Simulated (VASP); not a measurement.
Calculation: r2SCAN meta-GGA, VASP's PBE PAW potentials (set 64) (plane waves; VASP 6.6.1).

A VASP calculation is set up with these files.

**KPOINTS**
```
Automatic mesh
0
Gamma
10 10 10
0 0 0
```

### INCAR
```
SYSTEM = Sn
PREC = Accurate; ENCUT = 480; LREAL = .FALSE.
LASPH = .TRUE.
EDIFF = 1E-7; NELM = 100; ALGO = Normal
LMAXMIX = 4; LMIXTAU = .TRUE.
ISMEAR = 1; SIGMA = 0.1
METAGGA = R2SCAN
IBRION = 2; NSW = 30; ISIF = 2
EDIFFG = -0.01
LWAVE = .FALSE.; LCHARG = .FALSE.
```

**POSCAR**
```
Sn
1.0
  0.0000000000   3.1510350681   3.1510350681
  3.2823281959   0.0000000000   3.1510350681
  3.2823281959   3.1510350681   0.0000000000
Sn
2
Cartesian
  0.0000000000   0.0000000000   0.0000000000
  1.6411640979   1.5755175341   1.5755175341
```

POTCAR, in this order: Sn_d (PBE.64 set). Program: vasp_std.

What VASP printed:

File OSZICAR:
```
       N       E                     dE             d eps       ncg     rms          rms(c)
DAV:   1     0.162802165814E+03    0.16280E+03   -0.14830E+04  3684   0.222E+03
DAV:   2    -0.335930505840E+02   -0.19640E+03   -0.19422E+03  3674   0.443E+02
DAV:   3    -0.529627622146E+02   -0.19370E+02   -0.19217E+02  4106   0.148E+02
DAV:   4    -0.535953605437E+02   -0.63260E+00   -0.63196E+00  4210   0.292E+01
DAV:   5    -0.536211723149E+02   -0.25812E-01   -0.25811E-01  5008   0.536E+00    0.526E+00
DAV:   6    -0.494776529488E+02    0.41435E+01   -0.13929E+00  4080   0.219E+01    0.251E+00
DAV:   7    -0.490809124690E+02    0.39674E+00   -0.52076E-01  3838   0.930E+00    0.100E+00
DAV:   8    -0.494443902217E+02   -0.36348E+00   -0.34468E-01  3692   0.610E+00    0.336E-01
DAV:   9    -0.494021696186E+02    0.42221E-01   -0.17455E-02  3820   0.125E+00    0.237E-01
DAV:  10    -0.493992705933E+02    0.28990E-02   -0.19371E-03  3864   0.491E-01    0.209E-01
DAV:  11    -0.494086015753E+02   -0.93310E-02   -0.82214E-03  3716   0.102E+00    0.695E-02
DAV:  12    -0.494124481929E+02   -0.38466E-02   -0.11745E-03  3760   0.504E-01    0.379E-02
DAV:  13    -0.494128460736E+02   -0.39788E-03   -0.16743E-04  3986   0.126E-01    0.252E-02
DAV:  14    -0.494130293276E+02   -0.18325E-03   -0.34316E-04  3690   0.219E-01    0.655E-03
DAV:  15    -0.494131456935E+02   -0.11637E-03   -0.44466E-05  3678   0.783E-02    0.232E-03
DAV:  16    -0.494132013962E+02   -0.55703E-04   -0.17184E-05  3684   0.386E-02    0.344E-03
DAV:  17    -0.494131984782E+02    0.29179E-05   -0.63957E-07  3102   0.911E-03    0.332E-03
DAV:  18    -0.494131990453E+02   -0.56709E-06   -0.37541E-08  2352   0.259E-03    0.307E-03
DAV:  19    -0.494131997915E+02   -0.74618E-06   -0.39413E-07  2868   0.687E-03    0.410E-04
DAV:  20    -0.494132007746E+02   -0.98306E-06   -0.15961E-07  2854   0.411E-03    0.249E-04
DAV:  21    -0.494132007151E+02    0.59471E-07   -0.65938E-09  1836   0.128E-03
   1 F= -.49413201E+02 E0= -.49413227E+02  d E =-.494132E+02
```

File OUTCAR:
```
------------------------ aborting loop because EDIFF is reached ----------------------------------------
  FORCE on cell =-STRESS in cart. coord.  units (eV):
  Direction    XX          YY          ZZ          XY          YZ          ZX
  --------------------------------------------------------------------------------------
  Total        1.3152002      1.9758367      1.9758367      0.0000000      0.0000000      0.0000000
  in kB       32.3283824     48.5672094     48.5672094      0.0000000      0.0000000      0.0000000
  external PRESSURE =      43.1542670 kB  Pullay stress =       0.0000000 kB
  volume of cell :       65.18
      direct lattice vectors                 reciprocal lattice vectors
     0.000000000  3.151035068  3.151035068    -0.152330898  0.158678018  0.158678018
     3.282328196  0.000000000  3.151035068     0.152330898 -0.158678018  0.158678018
     3.282328196  3.151035068  0.000000000     0.152330898  0.158678018 -0.158678018
 POSITION                                       TOTAL-FORCE (eV/Angst)
 -----------------------------------------------------------------------------------
      0.00000      0.00000      0.00000        -0.000000     -0.000000     -0.000000
      1.64116      1.57552      1.57552         0.000000      0.000000      0.000000
 -----------------------------------------------------------------------------------
    total drift:                               -0.000000      0.000000      0.000000
  FREE ENERGIE OF THE ION-ELECTRON SYSTEM (eV)
  ---------------------------------------------------
  free  energy   TOTEN  =       -49.4132007151 eV

  energy  without entropy=      -49.4132806852  energy(sigma->0) =      -49.41322737

 reached required accuracy - stopping structural energy minimisation
```
(Selected blocks of OUTCAR.)

**OUTCAR**
```
 val. band max:        6.2102467973   @ k =   0.0000   0.0000   0.0000

 cond. band min:       6.3237035446   @ k =   0.5000   0.0000   0.0000


 Fermi energy:         6.2219452792

 k-point     1 :       0.0000    0.0000    0.0000
  band No.  band energies     occupation
      1     -16.4150      2.00000
      2     -16.4150      2.00000
      3     -16.3941      2.00000
      4     -16.3393      2.00000
      5     -16.3296      2.00000
      6     -15.9869      2.00000
      7     -15.9608      2.00000
      8     -15.9608      2.00000
      9     -15.9506      2.00000
     10     -15.9357      2.00000
     11      -5.3685      2.00000
     12       5.8981      2.00005
     13       6.0832      2.06447
     14       6.2102      1.19701
     15       6.2102      1.19651
     16       8.2671      0.00000
     17       8.2671      0.00000
     18       8.4525      0.00000

 k-point     2 :       0.1000   -0.0000   -0.0000
  band No.  band energies     occupation
      1     -16.4241      2.00000
      2     -16.4163      2.00000
      3     -16.4001      2.00000
      4     -16.3249      2.00000
      5     -16.3176      2.00000
      6     -15.9950      2.00000
      7     -15.9825      2.00000
      8     -15.9659      2.00000
      9     -15.9306      2.00000
     10     -15.9288      2.00000
     11      -5.2612      2.00000
     12       4.4032      2.00000
     13       5.7801      2.00000
     14       5.9924      2.00549
     15       6.9826     -0.00000
     16       8.5581      0.00000
     17       8.6072      0.00000
     18       8.9578      0.00000

 k-point     3 :       0.2000   -0.0000   -0.0000
  band No.  band energies     occupation
      1     -16.4401      2.00000
      2     -16.4258      2.00000
      3     -16.3983      2.00000
      4     -16.2991      2.00000
      5     -16.2944      2.00000
      6     -16.0109      2.00000
      7     -16.0058      2.00000
      8     -15.9762      2.00000
      9     -15.9186      2.00000
...
```

Unless said otherwise, spin-orbit coupling is left out, though it shifts the bands of the heavy elements here.

The compound is Sn in the diamond structure, grey tin, stable below 13 °C. This cell was strained or had an atom moved on purpose.
